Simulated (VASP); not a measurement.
These are optB88-vdW, VASP's PBE PAW potentials (set 64) (plane waves; VASP) values and carry that method's errors.

Input for VASP

**POSCAR**
```
Ag2O
1
    4.7802612458     0.0000000000     0.0000000000
    0.0000000000     4.7802612458     0.0000000000
    0.0000000000     0.0000000000     4.7802612458
Ag O
4 2
Direct
  0.7500000000   0.2500000000   0.7500000000
  0.2500000000   0.7500000000   0.7500000000
  0.7500000000   0.7500000000   0.2500000000
  0.2500000000   0.2500000000   0.2500000000
  0.0000000000   0.0000000000   0.0000000000
  0.5000000000   0.5000000000   0.5000000000
```

### KPOINTS
```
k-points along high-symmetry lines
15
Line-mode
Reciprocal
  0.000000   0.000000   0.000000 ! GAMMA
  0.000000   0.500000   0.000000 ! X

  0.000000   0.500000   0.000000 ! X
  0.500000   0.500000   0.000000 ! M

  0.500000   0.500000   0.000000 ! M
  0.000000   0.000000   0.000000 ! GAMMA

  0.000000   0.000000   0.000000 ! GAMMA
  0.500000   0.500000   0.500000 ! R

  0.500000   0.500000   0.500000 ! R
  0.000000   0.500000   0.000000 ! X

  0.500000   0.500000   0.500000 ! R
  0.500000   0.500000   0.000000 ! M
```

**INCAR**
```
! general
SYSTEM   = Ag2O
PREC     = Accurate
ENCUT    = 520
LREAL    = .FALSE.   ! projection in real space or not
LASPH    = .TRUE.
ICHARG   = 11   ! fixed density

! electronic loop
EDIFF    = 1E-7   ! SCF stop (eV)
NELM     = 100   ! most electronic steps
ALGO     = Normal
LMAXMIX  = 4   ! l cut-off of mixed one-centre charges

! smearing
ISMEAR   = 0
SIGMA    = 0.05

! functional
GGA      = BO
LUSE_VDW = .TRUE.
AGGAC    = 0.0
PARAM1   = 0.1833333333
PARAM2   = 0.22

! output
LWAVE    = .FALSE.
LCHARG   = .FALSE.
LORBIT   = 11   ! lm-projected
```

POTCAR, in this order: Ag O (PBE.64 set). Program: vasp_std. Read from the step before: CHGCAR.

Output

OSZICAR:
```
       N       E                     dE             d eps       ncg     rms          rms(c)
DAV:   1     0.387483829982E+03    0.38748E+03   -0.29087E+04  5940   0.163E+03
DAV:   2     0.136547649275E+02   -0.37383E+03   -0.36345E+03  6559   0.359E+02
DAV:   3    -0.524566614450E+01   -0.18900E+02   -0.18538E+02  6923   0.763E+01
DAV:   4    -0.551942551964E+01   -0.27376E+00   -0.27317E+00  6491   0.984E+00
DAV:   5    -0.552242108808E+01   -0.29956E-02   -0.29946E-02  6953   0.100E+00
DAV:   6    -0.552248968979E+01   -0.68602E-04   -0.68596E-04  6614   0.143E-01
DAV:   7    -0.552249183231E+01   -0.21425E-05   -0.21428E-05  7006   0.234E-02
DAV:   8    -0.552249191495E+01   -0.82647E-07   -0.82858E-07  6099   0.433E-03
   1 F= -.55224919E+01 E0= -.55206101E+01  d E =-.376362E-02
```

**OUTCAR**
```
 val. band max:        3.9678718688   @ k =   0.0000   0.0000   0.0000

 cond. band min:       4.0176416351   @ k =   0.0000   0.0000   0.0000



 k-point     1 :       0.0000    0.0000    0.0000
  band No.  band energies     occupation
      1     -14.4538      2.00000
      2     -13.8353      2.00000
      3      -2.4866      2.00000
      4      -2.4866      2.00000
      5      -2.4866      2.00000
      6      -0.3979      2.00000
      7      -0.0892      2.00000
      8      -0.0892      2.00000
      9       0.1060      2.00000
     10       0.1060      2.00000
     11       0.1060      2.00000
     12       0.5520      2.00000
     13       0.5520      2.00000
     14       0.5520      2.00000
     15       0.9389      2.00000
     16       0.9389      2.00000
     17       1.1016      2.00000
     18       1.1016      2.00000
     19       1.1016      2.00000
     20       1.2850      2.00000
     21       1.2850      2.00000
     22       1.2850      2.00000
     23       1.4400      2.00000
     24       1.4400      2.00000
     25       1.4400      2.00000
     26       3.9679      1.75781
     27       3.9679      1.75781
     28       3.9679      1.75781
     29       4.0176      0.81175
     30       6.2077      0.00000
     31       6.2077      0.00000
     32      11.0540      0.00000
     33      11.0540      0.00000

 k-point     2 :       0.0000    0.0357    0.0000
  band No.  band energies     occupation
      1     -14.4519      2.00000
      2     -13.8374      2.00000
      3      -2.4825      2.00000
      4      -2.4825      2.00000
      5      -2.4809      2.00000
      6      -0.3922      2.00000
      7      -0.0961      2.00000
      8      -0.0861      2.00000
      9       0.0865      2.00000
     10       0.0865      2.00000
     11       0.1076      2.00000
     12       0.5392      2.00000
     13       0.5476      2.00000
     14       0.5476      2.00000
     15       0.9400      2.00000
     16       0.9472      2.00000
...
```

The density is held fixed in this step, so its total energy and stress have no physical meaning.

The compound is Ag2O in the cuprite structure. It was relaxed first.
